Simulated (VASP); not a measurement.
These are r2SCAN meta-GGA, VASP's PBE PAW potentials (set 64) (plane waves; VASP) values and carry that method's errors.

The input files of a VASP run:

### KPOINTS
```
kpoints
0
G
  9 9 1
```

File POSCAR:
```
Y(001) slab
1
    3.6842806477     0.0000000000     0.0000000000
   -1.8421403238     3.1906809144     0.0000000000
    0.0000000000     0.0000000000    26.2144461649
Y
4
Direct
  0.6666670000   0.3333330000   0.4458620000
  0.3333330000   0.6666670000   0.3375850000
  0.6666670000   0.3333330000   0.6624150000
  0.3333330000   0.6666670000   0.5541380000
```

INCAR:
```
ALGO=Normal
DIPOL=0.5 0.5 0.5
EDIFF=1E-5
EDIFFG=-0.03
ENCUT=400
IBRION=2
IDIPOL=3
ISIF=2
ISMEAR=1
LASPH=T
LCHARG=F
LDIPOL=T
LMAXMIX=4
LMIXTAU=T
LREAL=F
LWAVE=T
METAGGA=R2SCAN
NELM=100
NELMIN=4
NSW=50
PREC=Normal
SIGMA=0.1
SYSTEM=Y(001) slab
```

POTCAR, in this order: Y_sv (PBE.64 set). Program: vasp_std.

The resulting files:

**OUTCAR**
```
 ion  position               nearest neighbor table
   1  0.667  0.333  0.446-   4 3.55   4 3.55   4 3.55   2 3.55   2 3.55   2 3.55
   2  0.333  0.667  0.338-   1 3.55   1 3.55   1 3.55
   3  0.667  0.333  0.662-   4 3.55   4 3.55   4 3.55
   4  0.333  0.667  0.554-   1 3.55   1 3.55   1 3.55   3 3.55   3 3.55   3 3.55
  LATTYP: Found a hexagonal cell.
 ALAT       =     3.6842806477
 C/A-ratio  =     7.1152142498
 Subroutine PRICEL returns:
 Original cell was already a primitive cell.
 Subroutine GETGRP returns: Found 12 space group operations
The static configuration has the point symmetry D_3d.
The dynamic configuration has the point symmetry D_3d.
 Subroutine INISYM returns: Found 12 space group operations
 Subroutine IBZKPT returns following result:
 Found     12 irreducible k-points:

 Following reciprocal coordinates:
            Coordinates               Weight
  0.000000  0.000000  0.000000      1.000000
  0.111111 -0.000000  0.000000      6.000000
  0.222222  0.000000  0.000000      6.000000
  0.333333  0.000000  0.000000      6.000000
  0.444444  0.000000  0.000000      6.000000
  0.111111  0.111111  0.000000      6.000000
  0.222222  0.111111  0.000000     12.000000
  0.333333  0.111111  0.000000     12.000000
  0.444444  0.111111  0.000000      6.000000
  0.222222  0.222222  0.000000      6.000000
  0.333333  0.222222  0.000000     12.000000
  0.333333  0.333333  0.000000      2.000000
   k-points           NKPTS =     12   k-points in BZ     NKDIM =     12   number of bands    NBANDS=     26
   number of dos      NEDOS =    301   number of ions     NIONS =      4
   total plane-waves  NPLWV =  41472
   dimension x,y,z NGX =    18 NGY =   18 NGZ =  128
   dimension x,y,z NGXF=    36 NGYF=   36 NGZF=  256
   ions per type =               4
   PREC   = normal    normal or accurate (medium, high low for compatibility)
   ISTART =      0    job   : 0-new  1-cont  2-samecut
   ICHARG =      2    charge: 1-file 2-atom 10-const
...
```

OSZICAR:
```
...
DAV:   2    -0.795345956287E+02    0.39272E-02   -0.14605E-02   672   0.759E-01    0.143E-01
DAV:   3    -0.795326378944E+02    0.19577E-02   -0.43428E-03   912   0.295E-01    0.480E-01
DAV:   4    -0.795315258050E+02    0.11121E-02   -0.47306E-04   828   0.110E-01    0.304E-01
DAV:   5    -0.795235750341E+02    0.79508E-02   -0.13125E-03   658   0.298E-01    0.177E-01
DAV:   6    -0.795147379505E+02    0.88371E-02   -0.10918E-03   746   0.227E-01    0.929E-02
DAV:   7    -0.795153093372E+02   -0.57139E-03   -0.65889E-05   728   0.508E-02    0.943E-02
DAV:   8    -0.795145143080E+02    0.79503E-03   -0.83721E-05   622   0.649E-02    0.109E-01
DAV:   9    -0.795143445728E+02    0.16974E-03   -0.37023E-06   382   0.126E-02    0.109E-01
DAV:  10    -0.794964934536E+02    0.17851E-01   -0.32679E-03   624   0.411E-01    0.103E-01
DAV:  11    -0.794814808612E+02    0.15013E-01   -0.45709E-03   662   0.412E-01    0.132E-01
DAV:  12    -0.794833716015E+02   -0.18907E-02   -0.43518E-04   592   0.100E-01    0.110E-01
DAV:  13    -0.794783324991E+02    0.50391E-02   -0.93874E-04   654   0.167E-01    0.791E-02
DAV:  14    -0.794779719886E+02    0.36051E-03   -0.10909E-04   658   0.328E-02    0.673E-02
DAV:  15    -0.794795646292E+02   -0.15926E-02   -0.66408E-05   538   0.479E-02    0.662E-02
DAV:  16    -0.794793806954E+02    0.18393E-03   -0.10823E-05   480   0.185E-02    0.605E-02
DAV:  17    -0.794774123093E+02    0.19684E-02   -0.12471E-04   538   0.641E-02    0.601E-02
DAV:  18    -0.794793315248E+02   -0.19192E-02   -0.65768E-04   624   0.152E-01    0.128E-01
DAV:  19    -0.794795073049E+02   -0.17578E-03   -0.32320E-05   664   0.271E-02    0.130E-01
DAV:  20    -0.794776716438E+02    0.18357E-02   -0.45761E-05   446   0.413E-02    0.122E-01
DAV:  21    -0.794800042658E+02   -0.23326E-02   -0.85916E-05   432   0.617E-02    0.126E-01
DAV:  22    -0.794764559498E+02    0.35483E-02   -0.48563E-04   624   0.136E-01    0.184E-01
DAV:  23    -0.794720297244E+02    0.44262E-02   -0.22945E-03   624   0.232E-01    0.205E-01
DAV:  24    -0.794713416135E+02    0.68811E-03   -0.57639E-04   570   0.114E-01    0.202E-01
DAV:  25    -0.794712288627E+02    0.11275E-03   -0.65096E-05   640   0.357E-02    0.211E-01
DAV:  26    -0.794712405524E+02   -0.11690E-04   -0.23443E-06   500   0.780E-03    0.213E-01
DAV:  27    -0.794712356905E+02    0.48619E-05   -0.66935E-07   360   0.601E-03
   2 F= -.79471236E+02 E0= -.79471534E+02  d E =0.617008E-01
       N       E                     dE             d eps       ncg     rms          rms(c)
DAV:   1    -0.794552995888E+02    0.15941E-01   -0.22255E+00   624   0.986E+00    0.909E-01
DAV:   2    -0.794779394071E+02   -0.22640E-01   -0.14739E-01   734   0.219E+00    0.116E+00
DAV:   3    -0.794744669428E+02    0.34725E-02   -0.33113E-02  1040   0.632E-01    0.442E-01
DAV:   4    -0.794699936629E+02    0.44733E-02   -0.10223E-02   706   0.587E-01    0.160E-01
DAV:   5    -0.794730632957E+02   -0.30696E-02   -0.23800E-03   654   0.299E-01    0.813E-02
DAV:   6    -0.794731550830E+02   -0.91787E-04   -0.90338E-04   724   0.200E-01    0.884E-02
DAV:   7    -0.794730985184E+02    0.56565E-04   -0.26435E-04   656   0.133E-01    0.481E-02
DAV:   8    -0.794728425450E+02    0.25597E-03   -0.33139E-04   566   0.115E-01    0.406E-02
DAV:   9    -0.794736906250E+02   -0.84808E-03   -0.29876E-04   628   0.124E-01    0.300E-02
DAV:  10    -0.794735494050E+02    0.14122E-03   -0.10286E-04   448   0.813E-02    0.396E-02
DAV:  11    -0.794737882036E+02   -0.23880E-03   -0.18390E-04   540   0.975E-02    0.183E-02
DAV:  12    -0.794739911458E+02   -0.20294E-03   -0.16099E-04   460   0.766E-02    0.800E-03
DAV:  13    -0.794743584621E+02   -0.36732E-03   -0.22745E-04   448   0.656E-02    0.131E-02
DAV:  14    -0.794743341334E+02    0.24329E-04   -0.43595E-05   478   0.586E-02    0.778E-03
DAV:  15    -0.794743428270E+02   -0.86936E-05   -0.77756E-06   494   0.200E-02
   3 F= -.79474343E+02 E0= -.79474532E+02  d E =0.585937E-01
       N       E                     dE             d eps       ncg     rms          rms(c)
DAV:   1    -0.794739096363E+02    0.42450E-03   -0.63877E-02   624   0.167E+00    0.144E-01
DAV:   2    -0.794743093502E+02   -0.39971E-03   -0.41816E-03   720   0.378E-01    0.203E-01
DAV:   3    -0.794742602020E+02    0.49148E-04   -0.89449E-04   956   0.112E-01    0.829E-02
DAV:   4    -0.794744369837E+02   -0.17678E-03   -0.33230E-04   652   0.123E-01    0.451E-02
DAV:   5    -0.794744584792E+02   -0.21495E-04   -0.11397E-04   580   0.852E-02    0.244E-02
DAV:   6    -0.794745253885E+02   -0.66909E-04   -0.53472E-05   478   0.630E-02    0.937E-03
DAV:   7    -0.794745042839E+02    0.21105E-04   -0.12613E-05   486   0.254E-02    0.405E-03
DAV:   8    -0.794745201716E+02   -0.15888E-04   -0.65461E-06   426   0.187E-02    0.282E-03
DAV:   9    -0.794744762566E+02    0.43915E-04   -0.12341E-05   442   0.351E-02    0.206E-03
DAV:  10    -0.794745154024E+02   -0.39146E-04   -0.78817E-06   424   0.284E-02    0.202E-03
DAV:  11    -0.794744974887E+02    0.17914E-04   -0.28868E-06   370   0.155E-02    0.690E-04
DAV:  12    -0.794745043328E+02   -0.68441E-05   -0.13850E-06   360   0.101E-02
   4 F= -.79474504E+02 E0= -.79474729E+02  d E =0.584321E-01
       N       E                     dE             d eps       ncg     rms          rms(c)
DAV:   1    -0.794744921466E+02    0.53421E-05   -0.12051E-03   628   0.230E-01    0.200E-02
DAV:   2    -0.794744659096E+02    0.26237E-04   -0.84821E-05   698   0.599E-02    0.279E-02
DAV:   3    -0.794744779925E+02   -0.12083E-04   -0.16965E-05   398   0.233E-02    0.835E-03
DAV:   4    -0.794745063157E+02   -0.28323E-04   -0.91133E-06   422   0.264E-02    0.522E-03
DAV:   5    -0.794744874264E+02    0.18889E-04   -0.57019E-06   416   0.220E-02    0.407E-03
DAV:   6    -0.794745215318E+02   -0.34105E-04   -0.60438E-06   408   0.245E-02    0.166E-03
DAV:   7    -0.794745021210E+02    0.19411E-04   -0.21588E-06   354   0.141E-02    0.598E-04
DAV:   8    -0.794745150127E+02   -0.12892E-04   -0.10702E-06   344   0.935E-03    0.975E-04
DAV:   9    -0.794744956440E+02    0.19369E-04   -0.17094E-06   344   0.134E-02    0.507E-04
DAV:  10    -0.794744935254E+02    0.21186E-05   -0.27634E-07   324   0.544E-03
   5 F= -.79474494E+02 E0= -.79474722E+02  d E =0.584430E-01
       N       E                     dE             d eps       ncg     rms          rms(c)
DAV:   1    -0.794743113997E+02    0.18424E-03   -0.36542E-02   624   0.115E+00    0.834E-02
DAV:   2    -0.794738272607E+02    0.48414E-03   -0.28005E-03   624   0.277E-01    0.726E-02
DAV:   3    -0.794741887443E+02   -0.36148E-03   -0.31222E-04   698   0.858E-02    0.353E-02
DAV:   4    -0.794744233549E+02   -0.23461E-03   -0.52970E-05   528   0.300E-02    0.349E-02
DAV:   5    -0.794744468277E+02   -0.23473E-04   -0.40340E-05   598   0.166E-02    0.340E-02
DAV:   6    -0.794745208927E+02   -0.74065E-04   -0.11345E-05   428   0.183E-02    0.159E-02
DAV:   7    -0.794746617139E+02   -0.14082E-03   -0.61935E-05   436   0.342E-02    0.208E-02
DAV:   8    -0.794746627984E+02   -0.10845E-05   -0.36225E-06   400   0.990E-03
   6 F= -.79474663E+02 E0= -.79474901E+02  d E =-.169273E-03
       N       E                     dE             d eps       ncg     rms          rms(c)
DAV:   1    -0.794717279673E+02    0.29337E-02   -0.32890E-01   624   0.346E+00    0.244E-01
DAV:   2    -0.794699709377E+02    0.17570E-02   -0.23899E-02   626   0.804E-01    0.202E-01
DAV:   3    -0.794724106359E+02   -0.24397E-02   -0.28308E-03   698   0.251E-01    0.822E-02
DAV:   4    -0.794734614712E+02   -0.10508E-02   -0.32906E-04   732   0.760E-02    0.725E-02
DAV:   5    -0.794735493142E+02   -0.87843E-04   -0.17078E-05   512   0.204E-02    0.588E-02
DAV:   6    -0.794740216581E+02   -0.47234E-03   -0.55777E-05   462   0.470E-02    0.398E-02
DAV:   7    -0.794749126225E+02   -0.89096E-03   -0.47743E-04   624   0.105E-01    0.660E-02
DAV:   8    -0.794749170382E+02   -0.44157E-05   -0.44302E-05   704   0.192E-02
   7 F= -.79474917E+02 E0= -.79475177E+02  d E =-.423513E-03
```

File OUTCAR:
```
------------------------ aborting loop because EDIFF is reached ----------------------------------------
  FORCE on cell =-STRESS in cart. coord.  units (eV):
  Direction    XX          YY          ZZ          XY          YZ          ZX
  --------------------------------------------------------------------------------------
  Total       -1.2120778     -1.2120780     -0.2545960     -0.0000000      0.0000000      0.0000000
  in kB       -6.3017956     -6.3017967     -1.3236872     -0.0000000      0.0000000      0.0000000
  external PRESSURE =      -4.6424265 kB  Pullay stress =       0.0000000 kB
  volume of cell :      308.16
      direct lattice vectors                 reciprocal lattice vectors
     3.684280648  0.000000000  0.000000000     0.271423405  0.156706362  0.000000000
    -1.842140324  3.190680914  0.000000000     0.000000000  0.313412725  0.000000000
     0.000000000  0.000000000 26.214446165     0.000000000  0.000000000  0.038146905
 POSITION                                       TOTAL-FORCE (eV/Angst)
 -----------------------------------------------------------------------------------
      1.84214      1.06356     11.66793         0.000000     -0.000000      0.025705
     -0.00000      2.12712      8.86782         0.000000      0.000000      0.019313
      1.84214      1.06356     17.34662        -0.000000     -0.000000     -0.019313
     -0.00000      2.12712     14.54652        -0.000000      0.000000     -0.025705
 -----------------------------------------------------------------------------------
    total drift:                               -0.000000      0.000000      0.000000
  FREE ENERGIE OF THE ION-ELECTRON SYSTEM (eV)
  ---------------------------------------------------
  free  energy   TOTEN  =       -79.4749170382 eV

  energy  without entropy=      -79.4756960431  energy(sigma->0) =      -79.47517671

 reached required accuracy - stopping structural energy minimisation
```
(Selected blocks of OUTCAR.)

CONTCAR:
```
Y(001) slab
   1.00000000000000
     3.6842806477000001    0.0000000000000000    0.0000000000000000
    -1.8421403238000000    3.1906809144000001    0.0000000000000000
     0.0000000000000000    0.0000000000000000   26.2144461649000000
  Y
     4
Direct
     0.6666669999999968    0.3333330000000032    0.4450954264632142
     0.3333330000000032    0.6666669999999968    0.3382800152066940
     0.6666669999999968    0.3333330000000032    0.6617199847933058
     0.3333330000000032    0.6666669999999968    0.5549045735367856
```

The cell is a thin slab with vacuum, built from Y (hcp): (001) face. The first ionic step (not shown) stopped at the limit of 100 electronic steps without converging. The d E of about +0.06 eV in steps 2 to 5 is taken against that step's energy, so it is an artefact and not a rise in energy on relaxation. The later steps converged.
